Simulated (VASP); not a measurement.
Consider the following.

```yaml
crystal:
  lattice:
    - [3.86129, 0.00000, 0.00000]
    - [0.00000, 3.86129, 0.00000]
    - [0.00000, 0.00000, 3.86129]
  atoms:
    - { symbol: Sr, position: [0.00000, 0.00000, 0.00000] }
    - { symbol: Ti, position: [0.50000, 0.50000, 0.50000] }
    - { symbol: O, position: [0.50000, 0.00000, 0.50000] }
    - { symbol: O, position: [0.00000, 0.50000, 0.50000] }
    - { symbol: O, position: [0.50000, 0.50000, 0.00000] }
```

Calculation: LDA (Ceperley-Alder, Perdew-Zunger), VASP's LDA PAW potentials (set 64) (plane waves; VASP). Run with 600 eV cut-off, 8×8×8 Γ-centred mesh, Gaussian smearing of 0.050 eV, potentials Sr_sv Ti_sv O.

Each row applies one change to this cell, which was relaxed at other settings and keeps the small stress of the first row; at a fixed cut-off the stress holds a Pulay part, so it need not integrate to ΔE exactly. Stress is in GPa, positive when the cell is compressed; gaps are those on the k-mesh, and 0.00 means metallic.

```csv
change,ΔE (meV/atom),σxx,σyy,σzz,"largest shear component, with its sign (GPa)",largest force (eV/Å),gap (eV)
none,0.0,-0.23,-0.23,-0.23,0.00,0.000,1.81
atom 5 (O) moved by 0.020 Å along z,0.5,-0.21,-0.21,-0.14,0.00,0.273,1.81
atom 5 (O) moved by -0.020 Å along z,0.5,-0.21,-0.21,-0.14,0.00,0.273,1.81
atom 5 (O) moved by 0.040 Å along z,2.2,-0.15,-0.15,0.12,0.00,0.551,1.81
atom 5 (O) moved by -0.040 Å along z,2.2,-0.14,-0.14,0.13,0.00,0.551,1.81
```

Failed runs are left out, and for metals the shear rows, which the mesh's noise covers.

The compound is SrTiO3 in the cubic perovskite structure, the ideal cubic form; the compound distorts at low or room temperature.
